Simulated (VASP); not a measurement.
# Rh₁₂O: nudged elastic band

Rh₁₂O, slab, 13 atoms in the cell. PBEsol, nudged elastic band; PAW potentials Rh_pv, O (PBE set).

Path: O hops from a fcc site to the next hcp site of Rh(111); Moving images: 1.

## Input

INCAR.step1:
```
PREC = Normal ; ENCUT = 600
EDIFF = 1E-5 ; ISMEAR = 1
SIGMA = 0.1 ; LREAL = False
LASPH = True ; NELM = 100
ALGO = Normal ; LWAVE = False
LCHARG = False ; GGA = PS
IBRION = 2 ; NSW = 100
ISIF = 2 ; EDIFFG = -0.02
POTIM = 0.5 ; KPAR = 8
```

INCAR.step3, as INCAR.step1 but for:
```
- IBRION = 2
- NSW = 100
- ISIF = 2
- EDIFFG = -0.02
- POTIM = 0.5
+ IBRION = 1
+ POTIM = 0.3
+ NSW = 200
+ EDIFFG = -0.05
+ SPRING = -5
+ IMAGES = 1
```

KPOINTS:
```
Automatic mesh
0
Gamma
  5 5 1
  0 0 0
```

00/POSCAR:
```
Rh12O
1.0
    5.3679304187      0.0000000000      0.0000000000
    2.6839652093      4.6487641083      0.0000000000
    0.0000000000      0.0000000000     19.5528968335
Rh O
12 1
Selective dynamics
Direct
    0.1666666667      0.1666666667      0.3068599017  F F F
    0.6666666667      0.1666666667      0.3068599017  F F F
    0.1666666667      0.6666666667      0.3068599017  F F F
    0.6666666667      0.6666666667      0.3068599017  F F F
    0.8325897298      0.3337051351      0.4144510766  T T T
    0.3337051351      0.3337051351      0.4144510766  T T T
    0.8333333333      0.8333333333      0.4170458202  T T T
    0.3337051351      0.8325897298      0.4144510766  T T T
    0.9993405609      0.9993405609      0.5263933567  T T T
    0.5013188781      0.9993405609      0.5263933567  T T T
    0.9993405609      0.5013188781      0.5263933567  T T T
    0.5000000000      0.5000000000      0.5236391892  T T T
    0.1666666667      0.1666666667      0.5908406085  T T T
```

01/POSCAR:
```
Rh12O
1.0
    5.3679304187      0.0000000000      0.0000000000
    2.6839652093      4.6487641083      0.0000000000
    0.0000000000      0.0000000000     19.5528968335
Rh O
12 1
Selective dynamics
Direct
    0.1666666667      0.1666666667      0.3068599017  F F F
    0.6666666667      0.1666666667      0.3068599017  F F F
    0.1666666667      0.6666666667      0.3068599017  F F F
    0.6666666667      0.6666666667      0.3068599017  F F F
    0.8328803636      0.3335593845      0.4134865037  T T T
    0.3334186229      0.3340202679      0.4149973695  T T T
    0.8337102541      0.8331495384      0.4161964983  T T T
    0.3334185648      0.8325611036      0.4149973929  T T T
    1.0011728596      0.9909790046      0.5252447767  T T T
    0.5004657795      0.9997639600      0.5241678458  T T T
    1.0011728071      0.5078486322      0.5252446552  T T T
    0.4972805783      0.5013631390      0.5253872309  T T T
   -0.0004793307      0.2502359106      0.5930895269  T T T
```

02/POSCAR:
```
Rh12O
1.0
    5.3679304187      0.0000000000      0.0000000000
    2.6839652093      4.6487641083      0.0000000000
    0.0000000000      0.0000000000     19.5528968335
Rh O
12 1
Selective dynamics
Direct
    0.1666666667      0.1666666667      0.3068599017  F F F
    0.6666666667      0.1666666667      0.3068599017  F F F
    0.1666666667      0.6666666667      0.3068599017  F F F
    0.6666666667      0.6666666667      0.3068599017  F F F
    0.8333333333      0.3333333333      0.4126933459  T T T
    0.3326926200      0.3346147598      0.4157098004  T T T
    0.8346147598      0.8326926200      0.4157098004  T T T
    0.3326926200      0.8326926200      0.4157098004  T T T
    1.0029752734      0.9940494533      0.5271475371  T T T
    0.5000000000      1.0000000000      0.5219856988  T T T
    1.0029752734      0.5029752734      0.5271475371  T T T
    0.4940494533      0.5029752734      0.5271475371  T T T
   -0.1666666667      0.3333333333      0.5881113276  T T T
```

POSCAR.step1:
```
Rh12O
1.0
    5.3679304187      0.0000000000      0.0000000000
    2.6839652093      4.6487641083      0.0000000000
    0.0000000000      0.0000000000     19.5528968335
Rh O
12 1
Selective dynamics
Direct
    0.1666666667      0.1666666667      0.3068599017  F F F
    0.6666666667      0.1666666667      0.3068599017  F F F
    0.1666666667      0.6666666667      0.3068599017  F F F
    0.6666666667      0.6666666667      0.3068599017  F F F
   -0.1666666667      0.3333333333      0.4189378426  T T T
    0.3333333333      0.3333333333      0.4189378426  T T T
   -0.1666666667      0.8333333333      0.4189378426  T T T
    0.3333333333      0.8333333333      0.4189378426  T T T
    0.0000000000      0.0000000000      0.5310157836  T T T
    0.5000000000      0.0000000000      0.5310157836  T T T
    0.0000000000      0.5000000000      0.5310157836  T T T
    0.5000000000      0.5000000000      0.5310157836  T T T
    0.1666666667      0.1666666667      0.6019775168  T T T
```

POSCAR.step2:
```
Rh12O
1.0
    5.3679304187      0.0000000000      0.0000000000
    2.6839652093      4.6487641083      0.0000000000
    0.0000000000      0.0000000000     19.5528968335
Rh O
12 1
Selective dynamics
Direct
    0.1666666667      0.1666666667      0.3068599017  F F F
    0.6666666667      0.1666666667      0.3068599017  F F F
    0.1666666667      0.6666666667      0.3068599017  F F F
    0.6666666667      0.6666666667      0.3068599017  F F F
   -0.1666666667      0.3333333333      0.4189378426  T T T
    0.3333333333      0.3333333333      0.4189378426  T T T
   -0.1666666667      0.8333333333      0.4189378426  T T T
    0.3333333333      0.8333333333      0.4189378426  T T T
    0.0000000000      0.0000000000      0.5310157836  T T T
    0.5000000000      0.0000000000      0.5310157836  T T T
    0.0000000000      0.5000000000      0.5310157836  T T T
    0.5000000000      0.5000000000      0.5310157836  T T T
   -0.1666666667      0.3333333333      0.6019775168  T T T
```

Commands (each step's output is kept before the next begins):
```
cat potpaw_PBE.64/Rh_pv/POTCAR potpaw_PBE.64/O/POTCAR > POTCAR
cp INCAR.step1 INCAR
cp POSCAR.step1 POSCAR
mpirun -np 8 vasp_std > vasp.out
cp POSCAR.step2 POSCAR
mpirun -np 8 vasp_std > vasp.out
# 00 and 02 hold the relaxed ends; the images between are interpolated (pair-distance (IDPP))
cp INCAR.step3 INCAR
mpirun -np 8 vasp_std > vasp.out
```

## Result

- Barrier (eV): 0.526
- Barrier of the reverse step (eV): 0.483
- Energy of the second end over the first (eV): 0.044
- Top of the path (share of its length): 0.51
- Length of the path (Å): 1.58
- Steps of the band: 7
- Ionic steps, all stages: 36
- Electronic steps, all stages: 395

Energy along the relaxed band:

| Image | Distance along the path (Å) | Energy above the first end (eV) | Slope along the path (eV/Å) | Largest force across the path (eV/Å) |
|---|---|---|---|---|
| 0 | 0.000 | 0.000 | relaxed end |  |
| 1 | 0.792 | 0.526 | 0.042 | 0.044 |
| 2 | 1.584 | 0.044 | relaxed end |  |

The slab is face-centred cubic Rh(111), in-plane cell 5.37 × 5.37 Å, with 5 × 5 k points.

Limits: the slab is thin and the surface cell small, so the value carries both errors; a single image in the middle can't show two humps with a dip between them, and says nothing of the springs.

VASP 6.6.1 took 1889 s on 8 cores (Intel Xeon Platinum 8488C (Sapphire Rapids)), a shared host.
